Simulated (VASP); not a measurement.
Level of theory: PBE GGA, VASP's PBE PAW potentials (set 64) (plane waves; VASP).

VASP ran on this input.

**KPOINTS**
```
K-points
0
G
  4 4 4
```

INCAR:
```
ALGO = Exact
EDIFF = 1E-8
ENCUT = 500
GGA = PE
ISMEAR = 0
LASPH = .TRUE.
LCHARG = .FALSE.
LOPTICS = .TRUE.
LREAL = .FALSE.
LWAVE = .TRUE.
NBANDS = 192
NELM = 1
PREC = Normal
SIGMA = 0.01
SYSTEM = CdF2
```

File POSCAR:
```
CdF2
1.0
  0.0000000000   2.6950000000   2.6950000000
  2.6950000000   0.0000000000   2.6950000000
  2.6950000000   2.6950000000   0.0000000000
Cd F
1 2
direct
  0.0000000000   0.0000000000   0.0000000000
  0.2500000000   0.2500000000   0.2500000000
  0.7500000000   0.7500000000   0.7500000000
```

POTCAR, in this order: Cd_sv_GW F_GW_new (PBE.64 set). Program: vasp_std. Read from the step before: WAVECAR.

The run wrote:

### OSZICAR
```
       N       E                     dE             d eps       ncg     rms          rms(c)
DIA:   1    -0.109606968211E+02   -0.10961E+02    0.00000E+00     0   0.000E+00
   1 F= -.10960697E+02 E0= -.10960697E+02  d E =-.355906-134
 imaginary and real dielectric function
```

**OUTCAR**
```


 plasma frequency squared (from intraband transitions) (eV^2)
  --------------------------------------------------------------------------------------
       0.000       0.000       0.000
       0.000       0.000      -0.000
       0.000      -0.000       0.000

 plasma frequency squared (from interband transitions, int dw w eps(2)(w)) (eV^2)
  --------------------------------------------------------------------------------------
    1035.889       0.000       0.000       0.000       0.000       0.000
       0.000      -0.000    1035.889       0.000      -0.000      -0.000
       0.000      -0.000      -0.000       0.000    1035.889       0.000
```
(Selected blocks of OUTCAR.)

OUTCAR:
```
 val. band max:        1.1087647318   @ k =  -0.2500   0.5000   0.2500

 cond. band min:       4.1943938444   @ k =   0.0000   0.0000   0.0000



 k-point     1 :       0.0000    0.0000    0.0000
  band No.  band energies     occupation
      1     -97.3063      2.00000
      2     -58.4127      2.00000
      3     -58.4127      2.00000
      4     -58.4127      2.00000
      5     -19.6761      2.00000
      6     -18.5777      2.00000
      7      -4.4975      2.00000
      8      -4.4975      2.00000
      9      -4.4975      2.00000
     10      -3.3020      2.00000
     11      -3.3020      2.00000
     12       0.1369      2.00000
     13       0.1369      2.00000
     14       0.1369      2.00000
     15       0.6108      2.00000
     16       0.6109      2.00000
     17       0.6109      2.00000
     18       4.1944      0.00000
     19      13.8134      0.00000
     20      13.8134      0.00000
     21      13.8134      0.00000
     22      18.7550      0.00000
     23      21.0089      0.00000
     24      21.0089      0.00000
     25      24.5194      0.00000
     26      24.5195      0.00000
     27      24.5195      0.00000
     28      24.8562      0.00000
     29      24.8562      0.00000
     30      24.8562      0.00000
     31      33.4259      0.00000
     32      34.6728      0.00000
     33      34.6728      0.00000
     34      34.6728      0.00000
     35      36.6870      0.00000
     36      38.6785      0.00000
     37      38.6785      0.00000
     38      38.6785      0.00000
     39      40.1688      0.00000
     40      40.1688      0.00000
     41      42.9494      0.00000
     42      42.9495      0.00000
     43      42.9495      0.00000
     44      48.2612      0.00000
     45      48.2612      0.00000
     46      50.3271      0.00000
     47      51.5126      0.00000
     48      51.5126      0.00000
     49      51.5126      0.00000
     50      51.8138      0.00000
     51      51.8138      0.00000
     52      51.8138      0.00000
...
```

This step diagonalises the Hamiltonian once, starting from the orbitals of the step before, to get the empty bands. It runs no self-consistency cycle of its own, so its total energy is only as good as the density it starts from.

The compound is CdF2 in the fluorite structure. The cell was not relaxed at this level. The k-mesh is coarse (spacing up to 0.50 per Å, 2π included), so the numbers may not be converged in it.
